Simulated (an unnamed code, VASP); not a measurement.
# GeCl2 in two plane-wave programs, part 2 of 2

Wanted: the spread between two codes on one cell, functional and k mesh. The cell is generated by rule, not measured, and may not be a known phase. The two relaxations start from unlike cells of this crystal (the structure described is the unnamed code's start), so only their ends are compared.

VASP 6.6.1 and the unnamed code.

So far: Starting point; the unnamed code: relaxation of cell and atoms, PBEsol; VASP: relaxation of cell and atoms, PBEsol.

**3. VASP: relaxation of cell and atoms, PBEsol (continued)**

Level of this step: PBEsol; plane waves and PAW (Ge_d, Cl); invented cell (VASP).

Numbers of over 12 decimals in the logs are rounded to 6 here.

From OUTCAR (step 3):

```text
ion  position               nearest neighbor table
   1  0.655  0.502  0.500-   3 2.43   5 2.43
   2  0.845  0.998  0.000-   4 2.43   6 2.43
   3  0.984  0.500  0.746-   1 2.43
   4  0.516  1.000  0.246-   2 2.43
   5  0.984  0.500  0.254-   1 2.43
   6  0.516  1.000  0.754-   2 2.43

  LATTYP: Found a simple monoclinic cell.
 ALAT       =     4.3918920894
 B/A-ratio  =     1.5053165187
 C/A-ratio  =     1.2486049944
 COS(beta)  =    -0.0019250771

 Subroutine GETGRP returns: Found  4 space group operations
 (whereof  2 operations were pure point group operations)

The static configuration has the point symmetry C_1h.
 The point group associated with its full space group is C_2h.

 Found     60 irreducible k-points:

   k-points           NKPTS =     60   k-points in BZ     NKDIM =     60   number of bands    NBANDS=     34

   dimension x,y,z NGX =    40 NGY =   32 NGZ =   48
   dimension x,y,z NGXF=    80 NGYF=   64 NGZF=   96

   ENCUT  =  500.0 eV  36.75 Ry    6.06 a.u.  10.00  8.01 12.05*2*pi/ulx,y,z

   NELECT =      56.0000    total number of electrons

 k-points in reciprocal lattice and weights: Automatic mesh
   0.00000000  0.00000000  0.00000000       0.007
   0.16666667 -0.00000000  0.00000000       0.014
   0.33333333 -0.00000000  0.00000000       0.014
   0.50000000 -0.00000000  0.00000000       0.007
  -0.00000000  0.16666667  0.00000000       0.014
   0.16666667  0.16666667  0.00000000       0.014
   0.33333333  0.16666667  0.00000000       0.014
   0.50000000  0.16666667  0.00000000       0.014
  -0.33333333  0.16666667  0.00000000       0.014
[...]
0.33333333  0.50000000  0.50000000       0.014
   0.50000000  0.50000000  0.50000000       0.007

 average (electrostatic) potential at core
       1 -77.2688       2 -77.2688       3 -93.5997       4 -93.5997       5 -93.5997
       6 -93.5997

 E-fermi :   2.2134

 k-point     1 :       0.0000    0.0000    0.0000
  band No.  band energies     occupation
    ...
     24      -0.7116      2.00000
     25      -0.1629      2.00000
     26       0.1999      2.00000
     27       0.2119      2.00000
     28       0.2219      2.00000
     29       3.5731      0.00000
     30       3.9861      0.00000
     31       4.8590      0.00000
     32       5.0329      0.00000
     33       5.5855      0.00000
    ...

 k-point     2 :       0.1667   -0.0000    0.0000
  band No.  band energies     occupation
    ...
     24      -0.3593      2.00000
     25      -0.2317      2.00000
     26       0.0956      2.00000
     27       0.1997      2.00000
     28       0.2420      2.00000
     29       3.5927      0.00000
     30       4.0304      0.00000
     31       4.9431      0.00000
     32       5.2847      0.00000
     33       5.6385      0.00000
    ...

 k-point     3 :       0.3333   -0.0000    0.0000
  band No.  band energies     occupation
    ...
     24      -0.3904      2.00000
     25      -0.0566      2.00000
     26       0.0492      2.00000
     27       0.1411      2.00000
     28       0.2940      2.00000
     29       3.6332      0.00000
     30       4.1787      0.00000
     31       5.1501      0.00000
     32       5.7328      0.00000
     33       5.7748      0.00000
    ...

  Total        0.0192909      0.0258782      0.0268959      0.0000000      0.0192819      0.0000000
  in kB        0.1936712      0.2598046      0.2700225      0.0000000      0.1935809      0.0000000
  external PRESSURE =       0.2411661 kB  Pullay stress =       0.0000000 kB

  energy-cutoff  :      500.00
  volume of cell :      159.59
      direct lattice vectors                 reciprocal lattice vectors
     0.000000000 -3.893387567 -3.890926737     0.000000000 -0.128664999 -0.128261806
     0.000000000  3.092071638 -3.101791604     0.000000000  0.161399007 -0.161501084
     6.619805309  0.000000000  0.000000000     0.151061844  0.000000000  0.000000000

 POSITION                                       TOTAL-FORCE (eV/Angst)
 -----------------------------------------------------------------------------------
      3.30990     -1.00184     -4.10696         0.000000     -0.002384      0.001206
      0.00000     -0.20013     -6.38212         0.000000      0.002384     -0.001206
      4.93303     -2.28355     -5.38009         0.003948     -0.001544     -0.001075
      1.62313      1.08157     -5.10898         0.003948      0.001544      0.001075
      1.68678     -2.28355     -5.38009        -0.003948     -0.001544     -0.001075
      4.99668      1.08157     -5.10898        -0.003948      0.001544      0.001075
 -----------------------------------------------------------------------------------
    total drift:                                0.000000     -0.000000      0.000000

  FREE ENERGIE OF THE ION-ELECTRON SYSTEM (eV)
  ---------------------------------------------------
  free  energy   TOTEN  =       -22.0076999303 eV

  energy  without entropy=      -22.0076999303  energy(sigma->0) =      -22.00769993

 reached required accuracy - stopping structural energy minimisation

 total charge
# of ion       s       p       d       tot
------------------------------------------
    1        1.404   0.567  10.031  12.002
    2        1.404   0.567  10.031  12.002
    3        1.599   3.466   0.000   5.065
    4        1.599   3.466   0.000   5.065
    5        1.599   3.466   0.000   5.065
    6        1.599   3.466   0.000   5.065
--------------------------------------------------
tot          9.204  14.998  20.063  44.264

[... 3 further parts left out ...]
```

CONTCAR:

```
GeCl2
   1.00000000000000
     0.0000000000000000   -3.8933875666553579   -3.8909267374959668
     0.0000000000000000    3.0920716380937172   -3.1017916037619351
     6.6198053090693181    0.0000000000000000    0.0000000000000000
  Ge              Cl
     2     4
Direct
     0.6556681844486368    0.5015824473189837    0.5000000000000000
     0.8443318155513632    0.9984175526810163    0.0000000000000000
     0.9838732137902438    0.5003286517135559    0.7451924034846626
     0.5161267862097562    0.9996713482864441    0.2451924034846627
     0.9838732137902438    0.5003286517135559    0.2548075965153373
     0.5161267862097562    0.9996713482864441    0.7548075965153374
```

The run keeps the 4 symmetry operations of its start, so it cannot find a distortion of lower symmetry.

**4. Differences**

Known differences besides the potentials themselves: fixed occupations in the unnamed code, narrow Gaussian smearing in VASP; the cutoff is 420 eV in the unnamed code and 500 eV in VASP; the unnamed code makes its cores anew for this functional, VASP keeps those of its PBE data sets; the unnamed code adds a Pulay correction to the stress that steers its cell, VASP none. Total energies have different zeros and are not compared.

Both answers:

```
                                         quantity  unnamed   VASP  difference
                                      volume (Å³)  162.14  159.59     +1.60 %
edge a after relaxation, in the typed setting (Å)   5.613   5.504     +1.98 %
edge b after relaxation, in the typed setting (Å)   4.354   4.380     -0.59 %
edge c after relaxation, in the typed setting (Å)   6.634   6.620     +0.21 %
```

Found at a tolerance of 0.01 Å, the end structures differ in symmetry: Pmmn in the unnamed code, P2_1/m in VASP; the atoms lie within 0.05 Å of each other, which can come from where the walks stopped or from unlike electronic states.

**5. Results**

| Property | Result |
| --- | --- |
| difference in edge a after relaxation, in the typed setting (relaxation of cell and atoms, PBEsol) | 2.0 % |

**Reading.** The difference in edge a after relaxation, in the typed setting is 2.0 % (relaxation of cell and atoms, PBEsol), beyond the 1.2 % picked in this series as the mark of a large difference, as far as the stopping tolerances let one tell. What causes the difference of the relaxation of cell and atoms, PBEsol pair stays open here. 2 further pairs of this series are not shown here. How closely two codes agree says nothing of how well the functional describes the real material.

Run times and hardware (cell relaxation, PBEsol, GeCl2, 6 atoms, k-mesh 6×6×4), on shared hosts:

| program | cutoff | hardware | wall time |
| --- | --- | --- | --- |
| VASP | 500 eV | 2 MPI ranks of Intel Xeon 6975P-C (Granite Rapids) | not given |
| unnamed code | 420 eV | 4 threads of Arm Neoverse V2 | 76 s |

[Lines on the potential files, build, host, timing and source positions are cut from VASP's logs without a mark.]

[Logs are printed without paths, hosts, clocks, repeated set-up lines and the standing remarks that a program may print on its own settings, such as how far it seeks lower states.]

[Hosts, paths, dates, database ids (printed as entryN), source tags and the programs' standing remarks are cut or masked in the printed files.]

[VASP runs that did not converge can be left out without a line of their own.]
